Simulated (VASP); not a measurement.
Level of theory: PBE GGA, VASP's PBE PAW potentials (set 64) (plane waves; VASP).

A VASP calculation is set up with these files.

KPOINTS:
```
Automatic mesh
0
Gamma
1 1 1
0 0 0
```

**INCAR**
```
SYSTEM = BiGa32As31
PREC = Normal
ENCUT = 400
EDIFF = 1E-5
NELM = 100
ALGO = Fast
LREAL = Auto
LASPH = .TRUE.
ISMEAR = 0
SIGMA = 0.05
GGA = PE
LMAXMIX = 4
LWAVE = .FALSE.
LCHARG = .FALSE.
NELMIN = 4
ISYM = 0
NELECT = 254.0
IBRION = 2
ISIF = 2
NSW = 60
EDIFFG = -0.03
```

### POSCAR
```
BiGa32As31
1.0
 11.5222104212   0.0000000000   0.0000000000
  0.0000000000  11.5222104212   0.0000000000
  0.0000000000   0.0000000000  11.5222104212
Ga As Bi
32 31 1
Direct
  0.5000000000   0.0000000000   0.0000000000
  0.7500000000   0.2500000000   0.0000000000
  0.7500000000   0.0000000000   0.2500000000
  0.0000000000   0.0000000000   0.0000000000
  0.2500000000   0.2500000000   0.0000000000
  0.5000000000   0.5000000000   0.0000000000
  0.7500000000   0.7500000000   0.0000000000
  0.2500000000   0.0000000000   0.2500000000
  0.4978500000   0.2461890000   0.2537800000
  0.7490360000   0.4989270000   0.2513410000
  0.5000000000   0.0000000000   0.5000000000
  0.7523860000   0.2483360000   0.5042320000
  0.7500000000   0.0000000000   0.7500000000
  0.0000000000   0.5000000000   0.0000000000
  0.2500000000   0.7500000000   0.0000000000
  0.0000000000   0.2500000000   0.2500000000
  0.2500000000   0.5000000000   0.2500000000
  0.5000000000   0.7500000000   0.2500000000
  0.0000000000   0.0000000000   0.5000000000
  0.2500000000   0.2500000000   0.5000000000
  0.4995300000   0.4975620000   0.5034130000
  0.7500000000   0.7500000000   0.5000000000
  0.2500000000   0.0000000000   0.7500000000
  0.5000000000   0.2500000000   0.7500000000
  0.7500000000   0.5000000000   0.7500000000
  0.0000000000   0.7500000000   0.2500000000
  0.0000000000   0.5000000000   0.5000000000
  0.2500000000   0.7500000000   0.5000000000
  0.0000000000   0.2500000000   0.7500000000
  0.2500000000   0.5000000000   0.7500000000
  0.5000000000   0.7500000000   0.7500000000
  0.0000000000   0.7500000000   0.7500000000
  0.6250000000   0.1250000000   0.1250000000
  0.8750000000   0.3750000000   0.1250000000
  0.8750000000   0.1250000000   0.3750000000
  0.1250000000   0.1250000000   0.1250000000
  0.3750000000   0.3750000000   0.1250000000
  0.6250000000   0.6250000000   0.1250000000
  0.8750000000   0.8750000000   0.1250000000
  0.3750000000   0.1250000000   0.3750000000
  0.8750000000   0.6250000000   0.3750000000
  0.6250000000   0.1250000000   0.6250000000
  0.8750000000   0.3750000000   0.6250000000
  0.8750000000   0.1250000000   0.8750000000
  0.1250000000   0.6250000000   0.1250000000
  0.3750000000   0.8750000000   0.1250000000
  0.1250000000   0.3750000000   0.3750000000
  0.3750000000   0.6250000000   0.3750000000
  0.6250000000   0.8750000000   0.3750000000
  0.1250000000   0.1250000000   0.6250000000
  0.3750000000   0.3750000000   0.6250000000
  0.6250000000   0.6250000000   0.6250000000
  0.8750000000   0.8750000000   0.6250000000
  0.3750000000   0.1250000000   0.8750000000
  0.6250000000   0.3750000000   0.8750000000
  0.8750000000   0.6250000000   0.8750000000
  0.1250000000   0.8750000000   0.3750000000
  0.1250000000   0.6250000000   0.6250000000
  0.3750000000   0.8750000000   0.6250000000
  0.1250000000   0.3750000000   0.8750000000
  0.3750000000   0.6250000000   0.8750000000
  0.6250000000   0.8750000000   0.8750000000
  0.1250000000   0.8750000000   0.8750000000
  0.6254130000   0.3791350000   0.3785160000
```

POTCAR, in this order: Ga As Bi (PBE.64 set). Program: vasp_gam.

The cell is charged, with a uniform compensating background. The supercell is sampled at Γ alone, which is coarse: total energies, pressure and levels can be off, energies of defects by several tenths of an eV.

Estimate the energy per atom (σ→0).

| Quantity | Value |
|---|---|
| energy per atom (σ→0) | -4.093 eV/atom |

File OSZICAR:
```
...
   7 F= -.26196369E+03 E0= -.26192549E+03  d E =-.176726E-01
       N       E                     dE             d eps       ncg     rms          rms(c)
DAV:   1    -0.261966169851E+03   -0.24798E-02   -0.19291E-01   344   0.814E-01    0.151E-01
RMM:   2    -0.261967237390E+03   -0.10675E-02   -0.12778E-02   321   0.205E-01    0.491E-02
RMM:   3    -0.261967437921E+03   -0.20053E-03   -0.20273E-03   334   0.829E-02    0.320E-02
RMM:   4    -0.261967435967E+03    0.19545E-05   -0.25749E-04   321   0.321E-02    0.135E-02
RMM:   5    -0.261967441590E+03   -0.56228E-05   -0.70941E-05   270   0.158E-02
   8 F= -.26196744E+03 E0= -.26192926E+03  d E =-.375200E-02
```

The cell is a supercell with a defect, built from GaAs (zinc blende): Bi_As, charge +2. The run is not spin-polarised, so no state with unpaired spins was tried.
